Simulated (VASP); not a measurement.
```yaml
crystal:
  lattice:
    - [-1.43500, 1.43500, 1.43500]
    - [1.43500, -1.43500, 1.43500]
    - [1.43500, 1.43500, -1.43500]
  atoms:
    - { symbol: Fe, position: [0.00000, 0.00000, 0.00000], spin: 2.5 }
```

The base run (VASP): PBE GGA, plane waves, VASP's PBE PAW potentials (set 64). Run with 400 eV cut-off, 16×16×16 Γ-centred mesh, first-order Methfessel-Paxton smearing of 0.10 eV, potentials Fe.

One setting is varied; ΔE counts from the base run. The base run took about 10 core-seconds. Times come from single runs on busy shared machines, so they are rough: good to a factor of about 2.

Pressures at a finite cut-off, here 400 eV, hold a Pulay part, which wasn't tested here.

```
setting                            cost over the base run  electronic steps  bands  ΔE (meV/atom)  pressure (GPa)
---------------------------------  ----------------------  ----------------  -----  -------------  --------------
ISPIN = 1, the spin start removed                     [?]                12      8          585.3             [?]
MAGMOM = 0                           within a factor of 2                12      8          585.3          -25.17
NUPDOWN = 2                          within a factor of 2                12      9           24.8          -11.60
NUPDOWN = 0                          within a factor of 2                13      9          585.3          -25.18
NUPDOWN = 1                          within a factor of 2                14      9          349.8          -20.85
MAGMOM = 4.5                         within a factor of 2                13     10            0.0           -7.21
MAGMOM = 0.5                         within a factor of 2                16      8            0.0           -7.15
base run                                        reference                15      9            0.0           -7.19
```

Q: Fill in the missing entries.

A: 
- ISPIN = 1, the spin start removed, cost over the base run: about 1/3
- ISPIN = 1, the spin start removed, pressure (GPa): -25.15

Left out are runs that failed, have no time on record or changed the cell.

The compound is Fe in the bcc structure. The cell was not relaxed at this level.
